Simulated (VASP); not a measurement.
# Co₃Mo: energy at fixed spin moment

Co₃Mo, Pm-3m (no. 221), 4 atoms in the cell. LDA, fixed spin moment; PAW potentials Mo_sv, Co (LDA set).

Volume against the source cell: 1.

## Input

INCAR.step1:
```
SYSTEM = Co3Mo
ALGO = Normal
EDIFF = 1E-7
ENCUT = 450
GGA = CA
ISIF = 2
ISMEAR = 1
ISPIN = 2
LASPH = .True.
LCHARG = .False.
LMAXMIX = 4
LORBIT = 11
LREAL = .False.
LWAVE = .False.
MAGMOM = 0 0 0 0
NELM = 200
NUPDOWN = 0.0
PREC = Accurate
SIGMA = 0.1
VOSKOWN = 1
```

INCAR.step2, as INCAR.step1 but for:
```
- MAGMOM = 0 0 0 0
- NUPDOWN = 0.0
+ MAGMOM = 0.2844 0.2844 0.2844 0.2844
+ NUPDOWN = 1.14
```

INCAR.step3 to INCAR.step9 change the same tags again: MAGMOM = 0.5688 0.5688 0.5688 0.5688, 0.8531 0.8531 0.8531 0.8531, 1.1375 1.1375 1.1375 1.1375, 1.4219 1.4219 1.4219 1.4219, 1.7062 1.7062 1.7062 1.7062, 1.9906 1.9906 1.9906 1.9906, 2.275 2.275 2.275 2.275; NUPDOWN = 2.28, 3.41, 4.55, 5.69, 6.82, 7.96, 9.1.

INCAR.step10, as INCAR.step9 but for:
```
- NUPDOWN = 9.1
```

KPOINTS:
```
k-points
0
Gamma
  12 12 12
```

POSCAR:
```
Co3Mo
1.0
    3.5626663367      0.0000000000      0.0000000000
    0.0000000000      3.5626663367      0.0000000000
    0.0000000000      0.0000000000      3.5626663367
Mo Co
1 3
Direct
    0.0000000000      0.0000000000      0.0000000000
    0.0000000000      0.5000000000      0.5000000000
    0.5000000000      0.0000000000      0.5000000000
    0.5000000000      0.5000000000      0.0000000000
```

Commands (each step's output is kept before the next begins):
```
cat potpaw_LDA.64/Mo_sv/POTCAR potpaw_LDA.64/Co/POTCAR > POTCAR
cp INCAR.step1 INCAR
mpirun -np 4 vasp_std > vasp.out
rm WAVECAR CHG
cp INCAR.step2 INCAR
mpirun -np 4 vasp_std > vasp.out
rm WAVECAR CHG
cp INCAR.step3 INCAR
mpirun -np 4 vasp_std > vasp.out
rm WAVECAR CHG
cp INCAR.step4 INCAR
mpirun -np 4 vasp_std > vasp.out
rm WAVECAR CHG
cp INCAR.step5 INCAR
mpirun -np 4 vasp_std > vasp.out
rm WAVECAR CHG
cp INCAR.step6 INCAR
mpirun -np 4 vasp_std > vasp.out
rm WAVECAR CHG
cp INCAR.step7 INCAR
mpirun -np 4 vasp_std > vasp.out
rm WAVECAR CHG
cp INCAR.step8 INCAR
mpirun -np 4 vasp_std > vasp.out
rm WAVECAR CHG
cp INCAR.step9 INCAR
mpirun -np 4 vasp_std > vasp.out
rm WAVECAR CHG
cp INCAR.step10 INCAR
mpirun -np 4 vasp_std > vasp.out
```

## Result

- Moment left free (muB per cell): 0.47
- Energy at the first moment above zero (meV/atom): 9.6

Energy at fixed total moment:

| Moment (muB per cell) | Energy (meV/atom) | Pressure (GPa) |
|---|---|---|
| 0.00 | 0.0 | -12.5 |
| 1.14 | 9.6 | -11.5 |
| 2.28 | 81.8 | -8.8 |
| 3.41 | 184.7 | -4.9 |
| 4.55 | 313.8 | 0.2 |
| 5.69 | 461.7 | 6.3 |
| 6.82 | 631.8 | 13.6 |
| 7.96 | 835.5 | 21.2 |
| 9.10 | 1159.7 | 29.7 |

Limits: Only the total moment is fixed, so points can lie on different arrangements of the site moments.

VASP 6.6.1 took 339 s on 4 cores (Intel Xeon 6975P-C (Granite Rapids)), a shared host.
